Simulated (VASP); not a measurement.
OSZICAR of a VASP run on EuS (rock salt):

**OSZICAR**
```
       N       E                     dE             d eps       ncg     rms          rms(c)
DAV:   1     0.280501961422E+02    0.28050E+02   -0.61335E+03   456   0.116E+03
DAV:   2    -0.516460086321E+02   -0.79696E+02   -0.75452E+02   644   0.303E+02
DAV:   3    -0.584791097483E+02   -0.68331E+01   -0.66943E+01   721   0.701E+01
DAV:   4    -0.586066984685E+02   -0.12759E+00   -0.12735E+00   672   0.812E+00
DAV:   5    -0.586088705819E+02   -0.21721E-02   -0.21712E-02   723   0.113E+00    0.135E+01
DAV:   6    -0.568928852880E+02    0.17160E+01   -0.19378E+00   704   0.158E+01    0.895E+00
DAV:   7    -0.568413832418E+02    0.51502E-01   -0.29905E-01   532   0.685E+00    0.274E+00
DAV:   8    -0.572275689572E+02   -0.38619E+00   -0.47148E-01   657   0.720E+00    0.136E+00
DAV:   9    -0.568207431387E+02    0.40683E+00   -0.29527E-01   688   0.609E+00    0.881E-01
DAV:  10    -0.570079190128E+02   -0.18718E+00   -0.68196E-02   499   0.360E+00    0.324E-01
DAV:  11    -0.570117658416E+02   -0.38468E-02   -0.22262E-03   578   0.600E-01    0.373E-01
DAV:  12    -0.570139154604E+02   -0.21496E-02   -0.20924E-03   701   0.424E-01    0.250E-01
DAV:  13    -0.570136981937E+02    0.21727E-03   -0.42041E-03   697   0.650E-01    0.480E-02
DAV:  14    -0.570139497013E+02   -0.25151E-03   -0.15647E-04   527   0.146E-01    0.648E-02
DAV:  15    -0.570137824270E+02    0.16727E-03   -0.21842E-04   703   0.167E-01    0.428E-02
DAV:  16    -0.570138031604E+02   -0.20733E-04   -0.75012E-06   530   0.339E-02    0.325E-02
DAV:  17    -0.570137498624E+02    0.53298E-04   -0.10596E-05   692   0.454E-02    0.176E-02
DAV:  18    -0.570137565177E+02   -0.66553E-05   -0.45422E-06   661   0.300E-02    0.677E-03
DAV:  19    -0.570137568364E+02   -0.31875E-06   -0.38884E-06   517   0.312E-02
   1 F= -.57013757E+02 E0= -.57013757E+02  d E =-.570138E+02
       N       E                     dE             d eps       ncg     rms          rms(c)
DAV:   1    -0.575901958634E+02   -0.57644E+00   -0.10594E+01   576   0.333E+01    0.673E+00
DAV:   2    -0.571603034077E+02    0.42989E+00   -0.67072E-01   666   0.585E+00    0.259E+00
DAV:   3    -0.570636785843E+02    0.96625E-01   -0.16761E-01   678   0.420E+00    0.158E+00
DAV:   4    -0.570607138931E+02    0.29647E-02   -0.10165E-02   682   0.150E+00    0.128E+00
DAV:   5    -0.570579282358E+02    0.27857E-02   -0.27672E-02   690   0.233E+00    0.338E-01
DAV:   6    -0.570589568854E+02   -0.10286E-02   -0.95007E-03   467   0.143E+00    0.194E-01
DAV:   7    -0.570608733273E+02   -0.19164E-02   -0.25587E-03   589   0.509E-01    0.154E-01
DAV:   8    -0.570600403888E+02    0.83294E-03   -0.18156E-03   524   0.608E-01    0.120E-02
DAV:   9    -0.570600953001E+02   -0.54911E-04   -0.15079E-04   476   0.164E-01    0.149E-02
DAV:  10    -0.570600641543E+02    0.31146E-04   -0.19338E-05   520   0.581E-02    0.727E-03
DAV:  11    -0.570600761562E+02   -0.12002E-04   -0.42466E-06   530   0.302E-02    0.136E-02
DAV:  12    -0.570600607903E+02    0.15366E-04   -0.20867E-06   545   0.169E-02    0.523E-03
DAV:  13    -0.570600646809E+02   -0.38905E-05   -0.16253E-07   283   0.590E-03    0.107E-03
DAV:  14    -0.570600643205E+02    0.36042E-06   -0.60304E-08   283   0.512E-03
   2 F= -.57060064E+02 E0= -.57060064E+02  d E =-.463075E-01
       N       E                     dE             d eps       ncg     rms          rms(c)
DAV:   1    -0.571028980748E+02   -0.42833E-01   -0.74436E-01   596   0.874E+00    0.171E+00
DAV:   2    -0.570768433909E+02    0.26055E-01   -0.49741E-02   686   0.169E+00    0.664E-01
DAV:   3    -0.570713661220E+02    0.54773E-02   -0.10688E-02   687   0.111E+00    0.340E-01
DAV:   4    -0.570708841667E+02    0.48196E-03   -0.10548E-03   682   0.481E-01    0.276E-01
DAV:   5    -0.570694512674E+02    0.14329E-02   -0.27265E-03   669   0.739E-01    0.941E-02
DAV:   6    -0.570702468825E+02   -0.79562E-03   -0.12224E-03   458   0.531E-01    0.490E-02
DAV:   7    -0.570702452025E+02    0.16800E-05   -0.13948E-04   494   0.126E-01    0.296E-02
DAV:   8    -0.570702452468E+02   -0.44296E-07   -0.86812E-05   479   0.133E-01    0.865E-03
DAV:   9    -0.570702278612E+02    0.17386E-04   -0.13731E-05   503   0.480E-02    0.266E-03
DAV:  10    -0.570702384271E+02   -0.10566E-04   -0.14421E-06   520   0.160E-02    0.229E-03
DAV:  11    -0.570702366949E+02    0.17322E-05   -0.27596E-07   338   0.684E-03    0.233E-03
DAV:  12    -0.570702372722E+02   -0.57727E-06   -0.14476E-07   262   0.669E-03
   3 F= -.57070237E+02 E0= -.57070237E+02  d E =-.564804E-01
```

**Question.** Which electronic solver shows in the log?

**Answer.** It is blocked Davidson (ALGO = Normal, or the opening steps of other solvers). The INCAR had ALGO = Normal.

**Question.** Can the final energy be trusted as converged?

**Answer.** The run converged. It stopped with EDIFF = 1E-6, NELM = 100, NSW = 60 and EDIFFG = -0.01 after 3 ionic steps (SCAN meta-GGA, plane waves, VASP's PBE PAW potentials (set 64)). The 4f electrons are frozen in the core of the lanthanide potential, so 4f levels, which can set the real gap, and their magnetism are missing. Energy and stress use the plane-wave basis of the starting cell.

The compound is EuS in the rock salt structure. This run relaxes it. Symmetry was kept, so distortions that lower it aren't found.
